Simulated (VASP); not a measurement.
Computed with PBE GGA, VASP's PBE PAW potentials (set 64) (plane waves; VASP).

VASP ran on this input.

**KPOINTS**
```
Automatic mesh
0
Gamma
4 5 1
0 0 0
```

File POSCAR:
```
BeTe(110) slab
1
    5.6686569874     0.0000000000     0.0000000000
    0.0000000000     4.0083456167    -0.0000000000
   -0.0000000000    -0.0000000000    27.1280316067
Be Te
6 6
Direct
  0.0000000000   0.0000000000   0.6846960000
  0.5000000000   0.5000000000   0.6108170000
  0.0000000000   0.0000000000   0.5369390000
  0.5000000000   0.5000000000   0.4630610000
  0.0000000000   0.0000000000   0.3891830000
  0.5000000000   0.5000000000   0.3153040000
  0.2500000000   0.0000000000   0.6108170000
  0.7500000000   0.5000000000   0.6846960000
  0.2500000000   0.0000000000   0.4630610000
  0.7500000000   0.5000000000   0.5369390000
  0.2500000000   0.0000000000   0.3153040000
  0.7500000000   0.5000000000   0.3891830000
```

**INCAR**
```
ALGO=Normal
DIPOL=0.5 0.5 0.5
EDIFF=1E-5
EDIFFG=-0.03
ENCUT=400
GGA=PE
IBRION=2
IDIPOL=3
ISIF=2
ISMEAR=0
LASPH=.TRUE.
LCHARG=.FALSE.
LDIPOL=.TRUE.
LMAXMIX=4
LREAL=.FALSE.
LWAVE=.TRUE.
NELM=100
NELMIN=4
NSW=50
PREC=Normal
SIGMA=0.05
SYSTEM=BeTe(110) slab
```

POTCAR, in this order: Be Te (PBE.64 set). Program: vasp_std.

The resulting files:

**OUTCAR**
```
 ion  position               nearest neighbor table
   1  0.000  0.000  0.685-   8 2.45   8 2.45   7 2.45
   2  0.500  0.500  0.611-  10 2.45   7 2.45   7 2.45   8 2.45
   3  0.000  0.000  0.537-   9 2.45   7 2.45  10 2.45  10 2.45
   4  0.500  0.500  0.463-  10 2.45  12 2.45   9 2.45   9 2.45
   5  0.000  0.000  0.389-   9 2.45  12 2.45  12 2.45  11 2.45
   6  0.500  0.500  0.315-  11 2.45  11 2.45  12 2.45
   7  0.250  0.000  0.611-   3 2.45   2 2.45   2 2.45   1 2.45
   8  0.750  0.500  0.685-   1 2.45   1 2.45   2 2.45
   9  0.250  0.000  0.463-   3 2.45   5 2.45   4 2.45   4 2.45
  10  0.750  0.500  0.537-   4 2.45   2 2.45   3 2.45   3 2.45
  11  0.250  0.000  0.315-   6 2.45   6 2.45   5 2.45
  12  0.750  0.500  0.389-   4 2.45   5 2.45   5 2.45   6 2.45
  LATTYP: Found a simple orthorhombic cell.
 ALAT       =     4.0083456167
 B/A-ratio  =     1.4142136256
 C/A-ratio  =     6.7678873532
 Subroutine PRICEL returns:
 Original cell was already a primitive cell.
 Subroutine GETGRP returns: Found  4 space group operations
The static configuration has the point symmetry C_1h.
 The point group associated with its full space group is C_2v.
The dynamic configuration has the point symmetry C_1h.
 Subroutine INISYM returns: Found  4 space group operations
 Subroutine IBZKPT returns following result:
 Found      9 irreducible k-points:

 Following reciprocal coordinates:
            Coordinates               Weight
  0.000000  0.000000  0.000000      1.000000
  0.250000  0.000000  0.000000      2.000000
  0.500000  0.000000  0.000000      1.000000
  0.000000  0.200000  0.000000      2.000000
  0.250000  0.200000  0.000000      4.000000
  0.500000  0.200000  0.000000      2.000000
  0.000000  0.400000  0.000000      2.000000
  0.250000  0.400000  0.000000      4.000000
  0.500000  0.400000  0.000000      2.000000
   k-points           NKPTS =      9   k-points in BZ     NKDIM =      9   number of bands    NBANDS=     31
   number of dos      NEDOS =    301   number of ions     NIONS =     12
   total plane-waves  NPLWV =  78400
   dimension x,y,z NGX =    28 NGY =   20 NGZ =  140
   dimension x,y,z NGXF=    56 NGYF=   40 NGZF=  280
   ions per type =               6   6
   PREC   = normal    normal or accurate (medium, high low for compatibility)
   ISTART =      0    job   : 0-new  1-cont  2-samecut
   ICHARG =      2    charge: 1-file 2-atom 10-const
   ISPIN  =      1    spin polarized calculation?
   LNONCOLLINEAR =      F non collinear calculations
   LSORBIT =      F    spin-orbit coupling
   INIWAV =      1    electr: 0-lowe 1-rand  2-diag
   ENCUT  =  400.0 eV  29.40 Ry    5.42 a.u.   9.24  6.54 44.24*2*pi/ulx,y,z
   NELM   =    100;   NELMIN=  4; NELMDL= -5     # of ELM steps
   EDIFF  = 0.1E-04   stopping-criterion for ELM
   LREAL  =      F    real-space projection
   NLSPLINE    = F    spline interpolate recip. space projectors
   LMAXMIX     =    4 max onsite mixed and CHGCAR
   VOSKOWN=      0    Vosko Wilk Nusair interpolation
   EDIFFG = -.3E-01   stopping-criterion for IOM
   NSW    =     50    number of steps for IOM
   NBLOCK =      1;   KBLOCK =     50    inner block; outer block
   IBRION =      2    ionic relax: 0-MD 1-quasi-New 2-CG
   NFREE  =      1    steps in history (QN), initial steepest desc. (CG)
   ISIF   =      2    stress and relaxation
   ISYM   =      2    0-nonsym 1-usesym 2-fastsym
   TEIN   =    0.0    initial temperature
   TEBEG  =    0.0;   TEEND  =   0.0 temperature during run
   SMASS  =  -3.00    Nose mass-parameter (am)
   PSTRESS=    0.0 pullay stress
   NELECT =      48.0000    total number of electrons
   EFERMI =   0.00;   METHOD = LEGACY
   ISMEAR =     0;   SIGMA  =   0.05  broadening in eV -4-tet -1-fermi 0-gaus
   IALGO  =     38    algorithm
   LDIAG  =      T    sub-space diagonalisation (order eigenvalues)
   IMIX   =      4    mixing-type and parameters
...
```

### OSZICAR
```
...
DAV:   3    -0.443512364381E+02   -0.11266E-02   -0.53965E-03   748   0.326E-01    0.319E-01
DAV:   4    -0.443519185740E+02   -0.68214E-03   -0.38844E-04   756   0.976E-02    0.192E-01
DAV:   5    -0.443525931333E+02   -0.67456E-03   -0.67328E-04   628   0.117E-01    0.356E-02
DAV:   6    -0.443526422869E+02   -0.49154E-04   -0.53855E-05   684   0.313E-02    0.364E-02
DAV:   7    -0.443526655388E+02   -0.23252E-04   -0.70673E-06   461   0.116E-02    0.217E-02
DAV:   8    -0.443527358492E+02   -0.70310E-04   -0.39066E-05   576   0.203E-02    0.102E-02
DAV:   9    -0.443527404995E+02   -0.46503E-05   -0.26597E-06   468   0.784E-03
   4 F= -.44352740E+02 E0= -.44352740E+02  d E =-.149421E+00
       N       E                     dE             d eps       ncg     rms          rms(c)
DAV:   1    -0.444526347275E+02   -0.99899E-01   -0.89041E+00   558   0.126E+01    0.169E+00
DAV:   2    -0.444815579737E+02   -0.28923E-01   -0.35438E-01   684   0.242E+00    0.561E-01
DAV:   3    -0.444834781435E+02   -0.19202E-02   -0.16031E-02   764   0.561E-01    0.463E-01
DAV:   4    -0.444845366070E+02   -0.10585E-02   -0.10180E-03   756   0.154E-01    0.287E-01
DAV:   5    -0.444855947378E+02   -0.10581E-02   -0.13584E-03   677   0.171E-01    0.672E-02
DAV:   6    -0.444856638644E+02   -0.69127E-04   -0.14355E-04   684   0.518E-02    0.485E-02
DAV:   7    -0.444856679611E+02   -0.40967E-05   -0.13253E-05   461   0.163E-02
   5 F= -.44485668E+02 E0= -.44485668E+02  d E =-.282348E+00
       N       E                     dE             d eps       ncg     rms          rms(c)
DAV:   1    -0.444905449504E+02   -0.48811E-02   -0.12708E+00   558   0.477E+00    0.645E-01
DAV:   2    -0.444947689650E+02   -0.42240E-02   -0.50577E-02   684   0.909E-01    0.210E-01
DAV:   3    -0.444949991000E+02   -0.23013E-03   -0.20873E-03   748   0.204E-01    0.176E-01
DAV:   4    -0.444951498005E+02   -0.15070E-03   -0.16338E-04   756   0.614E-02    0.105E-01
DAV:   5    -0.444952875647E+02   -0.13776E-03   -0.18526E-04   677   0.622E-02    0.200E-02
DAV:   6    -0.444952954033E+02   -0.78386E-05   -0.16373E-05   468   0.186E-02
   6 F= -.44495295E+02 E0= -.44495295E+02  d E =-.291976E+00
       N       E                     dE             d eps       ncg     rms          rms(c)
DAV:   1    -0.445216627556E+02   -0.26375E-01   -0.19478E+00   558   0.587E+00    0.964E-01
DAV:   2    -0.445299544037E+02   -0.82916E-02   -0.87894E-02   692   0.120E+00    0.240E-01
DAV:   3    -0.445302399119E+02   -0.28551E-03   -0.21086E-03   719   0.221E-01    0.194E-01
DAV:   4    -0.445305159333E+02   -0.27602E-03   -0.32277E-04   684   0.846E-02    0.859E-02
DAV:   5    -0.445306654348E+02   -0.14950E-03   -0.18078E-04   642   0.618E-02    0.231E-02
DAV:   6    -0.445306721366E+02   -0.67019E-05   -0.17679E-05   468   0.191E-02
   7 F= -.44530672E+02 E0= -.44530672E+02  d E =-.353767E-01
       N       E                     dE             d eps       ncg     rms          rms(c)
DAV:   1    -0.445327652174E+02   -0.20998E-02   -0.34714E-01   558   0.248E+00    0.416E-01
DAV:   2    -0.445342660162E+02   -0.15008E-02   -0.15814E-02   692   0.507E-01    0.929E-02
DAV:   3    -0.445343191370E+02   -0.53121E-04   -0.38174E-04   735   0.945E-02    0.745E-02
DAV:   4    -0.445343710295E+02   -0.51893E-04   -0.59308E-05   684   0.361E-02    0.321E-02
DAV:   5    -0.445343984194E+02   -0.27390E-04   -0.28449E-05   539   0.251E-02    0.909E-03
DAV:   6    -0.445344004171E+02   -0.19977E-05   -0.35306E-06   461   0.899E-03
   8 F= -.44534400E+02 E0= -.44534400E+02  d E =-.391050E-01
       N       E                     dE             d eps       ncg     rms          rms(c)
DAV:   1    -0.445482477319E+02   -0.13849E-01   -0.50140E-01   558   0.325E+00    0.361E-01
DAV:   2    -0.445491112810E+02   -0.86355E-03   -0.10834E-02   684   0.453E-01    0.122E-01
DAV:   3    -0.445491676605E+02   -0.56379E-04   -0.52193E-04   789   0.107E-01    0.887E-02
DAV:   4    -0.445492203229E+02   -0.52662E-04   -0.89585E-05   684   0.484E-02    0.387E-02
DAV:   5    -0.445492491816E+02   -0.28859E-04   -0.57185E-05   678   0.363E-02    0.113E-02
DAV:   6    -0.445492515403E+02   -0.23586E-05   -0.96058E-06   461   0.135E-02
   9 F= -.44549252E+02 E0= -.44549252E+02  d E =-.148511E-01
       N       E                     dE             d eps       ncg     rms          rms(c)
DAV:   1    -0.445513091491E+02   -0.20600E-02   -0.17205E-01   558   0.191E+00    0.220E-01
DAV:   2    -0.445516137310E+02   -0.30458E-03   -0.37272E-03   684   0.265E-01    0.701E-02
DAV:   3    -0.445516371294E+02   -0.23398E-04   -0.17731E-04   796   0.627E-02    0.507E-02
DAV:   4    -0.445516582169E+02   -0.21087E-04   -0.31831E-05   621   0.293E-02    0.210E-02
DAV:   5    -0.445516686905E+02   -0.10474E-04   -0.18519E-05   476   0.218E-02    0.536E-03
DAV:   6    -0.445516705098E+02   -0.18193E-05   -0.54765E-06   419   0.106E-02
  10 F= -.44551671E+02 E0= -.44551671E+02  d E =-.172701E-01
       N       E                     dE             d eps       ncg     rms          rms(c)
DAV:   1    -0.445555168459E+02   -0.38482E-02   -0.64169E-01   558   0.337E+00    0.464E-01
DAV:   2    -0.445578410781E+02   -0.23242E-02   -0.28610E-02   684   0.689E-01    0.149E-01
DAV:   3    -0.445577735843E+02    0.67494E-04   -0.74687E-04   741   0.146E-01    0.126E-01
DAV:   4    -0.445577855518E+02   -0.11968E-04   -0.22789E-04   708   0.748E-02    0.447E-02
DAV:   5    -0.445578059702E+02   -0.20418E-04   -0.67478E-05   670   0.328E-02    0.258E-02
DAV:   6    -0.445578062128E+02   -0.24260E-06   -0.15817E-06   468   0.740E-03
  11 F= -.44557806E+02 E0= -.44557806E+02  d E =-.613570E-02
       N       E                     dE             d eps       ncg     rms          rms(c)
DAV:   1    -0.445578787552E+02   -0.72785E-04   -0.22672E-02   558   0.634E-01    0.103E-01
DAV:   2    -0.445579663637E+02   -0.87609E-04   -0.10246E-03   684   0.130E-01    0.253E-02
DAV:   3    -0.445579675589E+02   -0.11952E-05   -0.24760E-05   565   0.281E-02    0.183E-02
DAV:   4    -0.445579743435E+02   -0.67845E-05   -0.12882E-05   468   0.184E-02
  12 F= -.44557974E+02 E0= -.44557974E+02  d E =-.630383E-02
       N       E                     dE             d eps       ncg     rms          rms(c)
DAV:   1    -0.445584598637E+02   -0.49230E-03   -0.45844E-01   558   0.278E+00    0.361E-01
DAV:   2    -0.445607441292E+02   -0.22843E-02   -0.25888E-02   692   0.626E-01    0.111E-01
DAV:   3    -0.445607069932E+02    0.37136E-04   -0.51033E-04   740   0.116E-01    0.930E-02
DAV:   4    -0.445606946347E+02    0.12358E-04   -0.94171E-05   684   0.461E-02    0.460E-02
DAV:   5    -0.445607023840E+02   -0.77493E-05   -0.34887E-05   612   0.251E-02
  13 F= -.44560702E+02 E0= -.44560702E+02  d E =-.272804E-02
       N       E                     dE             d eps       ncg     rms          rms(c)
DAV:   1    -0.445607042022E+02   -0.95675E-05   -0.46110E-05   677   0.285E-02    0.161E-02
DAV:   2    -0.445607051379E+02   -0.93569E-06   -0.33254E-06   405   0.858E-03    0.103E-02
DAV:   3    -0.445607074188E+02   -0.22809E-05   -0.17474E-06   398   0.655E-03    0.944E-04
DAV:   4    -0.445607080605E+02   -0.64171E-06   -0.75192E-07   349   0.390E-03
  14 F= -.44560708E+02 E0= -.44560708E+02  d E =-.273372E-02
       N       E                     dE             d eps       ncg     rms          rms(c)
DAV:   1    -0.445617683879E+02   -0.10610E-02   -0.11806E-01   558   0.142E+00    0.188E-01
DAV:   2    -0.445622241315E+02   -0.45574E-03   -0.53957E-03   692   0.285E-01    0.641E-02
DAV:   3    -0.445622168234E+02    0.73081E-05   -0.14176E-04   694   0.589E-02    0.502E-02
DAV:   4    -0.445622155755E+02    0.12479E-05   -0.19666E-05   492   0.222E-02
  15 F= -.44562216E+02 E0= -.44562216E+02  d E =-.150752E-02
```

**OUTCAR**
```
------------------------ aborting loop because EDIFF is reached ----------------------------------------
  FORCE on cell =-STRESS in cart. coord.  units (eV):
  Direction    XX          YY          ZZ          XY          YZ          ZX
  --------------------------------------------------------------------------------------
  Total       -0.7738626     -1.4653581     -0.5952239      0.0000000      0.0000000      0.0000000
  in kB       -2.0114572     -3.8088226     -1.5471319      0.0000000      0.0000000      0.0000000
  external PRESSURE =      -2.4558039 kB  Pullay stress =       0.0000000 kB
  volume of cell :      616.40
      direct lattice vectors                 reciprocal lattice vectors
     5.668656987  0.000000000  0.000000000     0.176408628  0.000000000  0.000000000
     0.000000000  4.008345617  0.000000000     0.000000000  0.249479485  0.000000000
     0.000000000  0.000000000 27.128031607     0.000000000  0.000000000  0.036862240
 POSITION                                       TOTAL-FORCE (eV/Angst)
 -----------------------------------------------------------------------------------
      5.35114      0.00000     18.10064        -0.012215      0.000000     -0.010658
      2.92805      2.00417     16.65753         0.009282      0.000000     -0.024660
      0.08234      0.00000     14.54117        -0.006406      0.000000      0.000653
      2.91667      2.00417     12.58686        -0.006406      0.000000     -0.000653
      0.09372      0.00000     10.47050         0.009282      0.000000      0.024660
      2.51681      2.00417      9.02739        -0.012215      0.000000      0.010658
      1.50649      0.00000     16.56421         0.012496      0.000000      0.001608
      4.23156      2.00417     18.75169         0.008565      0.000000     -0.024001
      1.48922      0.00000     12.52921        -0.011722      0.000000      0.025954
      4.32355      2.00417     14.59882        -0.011722      0.000000     -0.025954
      1.39723      0.00000      8.37634         0.008565      0.000000      0.024001
      4.34082      2.00417     10.56383         0.012496      0.000000     -0.001608
 -----------------------------------------------------------------------------------
    total drift:                                0.003267      0.000000     -0.000004
  FREE ENERGIE OF THE ION-ELECTRON SYSTEM (eV)
  ---------------------------------------------------
  free  energy   TOTEN  =       -44.5622155755 eV

  energy  without entropy=      -44.5622155755  energy(sigma->0) =      -44.56221558

 reached required accuracy - stopping structural energy minimisation
```
(Selected blocks of OUTCAR.)

**CONTCAR**
```
BeTe(110) slab
   1.00000000000000
     5.6686569874000003    0.0000000000000000    0.0000000000000000
     0.0000000000000000    4.0083456166999998    0.0000000000000000
     0.0000000000000000    0.0000000000000000   27.1280316066999987
  Be              Te
     6     6
Direct
     0.9439873368307796    0.0000000000000000    0.6672300951304059
     0.5165327220573919    0.5000000000000000    0.6140339643645145
     0.0145251558251473    0.0000000000000000    0.5360202626907794
     0.5145251558251475    0.5000000000000000    0.4639797373092206
     0.0165327220573918    0.0000000000000000    0.3859660356354855
     0.4439873368307799    0.5000000000000000    0.3327699048695940
     0.2657585930127602    0.0000000000000000    0.6105937043152045
     0.7464841516896188    0.5000000000000000    0.6912292943710003
     0.2627120405843021    0.0000000000000000    0.4618548397738956
     0.7627120405843022    0.5000000000000000    0.5381451602261041
     0.2464841516896187    0.0000000000000000    0.3087707056289994
     0.7657585930127602    0.5000000000000000    0.3894062956847955
```

The cell is a thin slab with vacuum, built from BeTe (zinc blende): (110) face.
